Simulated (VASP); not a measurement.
OSZICAR of a VASP run on MnAs (NiAs type):

File OSZICAR:
```
       N       E                     dE             d eps       ncg     rms          rms(c)
DAV:   1     0.304585925053E+03    0.30459E+03   -0.17432E+04 14320   0.123E+03
DAV:   2    -0.267715510121E+01   -0.30726E+03   -0.29507E+03 13024   0.369E+02
DAV:   3    -0.197318482196E+02   -0.17055E+02   -0.16647E+02 14784   0.939E+01
DAV:   4    -0.200835352956E+02   -0.35169E+00   -0.35067E+00 14154   0.128E+01
DAV:   5    -0.200880628442E+02   -0.45275E-02   -0.45261E-02 14510   0.169E+00    0.160E+01
DAV:   6    -0.219588969441E+02   -0.18708E+01   -0.28816E+01 13354   0.572E+01    0.207E+01
DAV:   7    -0.221785173138E+02   -0.21962E+00   -0.37138E+00 13298   0.200E+01    0.888E+00
DAV:   8    -0.221718029181E+02    0.67144E-02   -0.48628E-01 15148   0.734E+00    0.482E+00
DAV:   9    -0.221653999060E+02    0.64030E-02   -0.11782E-01 14070   0.305E+00    0.108E+00
DAV:  10    -0.221712586904E+02   -0.58588E-02   -0.49360E-02 14612   0.227E+00    0.291E-01
DAV:  11    -0.221719915002E+02   -0.73281E-03   -0.27563E-03 13392   0.434E-01    0.133E-01
DAV:  12    -0.221719774698E+02    0.14030E-04   -0.24365E-04 14894   0.163E-01    0.496E-02
DAV:  13    -0.221720030361E+02   -0.25566E-04   -0.16260E-04 14754   0.704E-02    0.281E-02
DAV:  14    -0.221720062068E+02   -0.31707E-05   -0.10881E-05 13826   0.318E-02    0.138E-02
DAV:  15    -0.221720048882E+02    0.13186E-05   -0.46424E-06 13280   0.152E-02    0.596E-03
DAV:  16    -0.221720051623E+02   -0.27407E-06   -0.87812E-07  7194   0.739E-03
   1 F= -.22172005E+02 E0= -.22172081E+02  d E =0.227099E-03  mag=     8.0565
```

### Question
Which electronic solver shows in the log?

### Answer
It is blocked Davidson (ALGO = Normal, or the opening steps of other solvers). The INCAR had ALGO = Normal.

### Question
How was spin treated?

### Answer
Collinear spin (ISPIN = 2): the summary line carries one mag value, 8.06 μB in the cell.

### Question
Can the final energy be trusted as converged?

### Answer
Self-consistency was reached. It stopped with EDIFF = 1E-6, NELM = 100 (PBE GGA + U (Dudarev), plane waves, VASP's PBE PAW potentials (set 64)). The moments were started parallel, and other spin orders were not tried in this run.

The compound is MnAs in the NiAs type structure. The cell was not relaxed at this level, atoms are displaced from their ideal sites. The run is one of a series of settings (LDAU = .TRUE., LDAUJ = 0 0, LDAUL = 2 -1, LDAUTYPE = 2, LDAUU = 6.0 0 against the base run), some of them coarse on purpose.
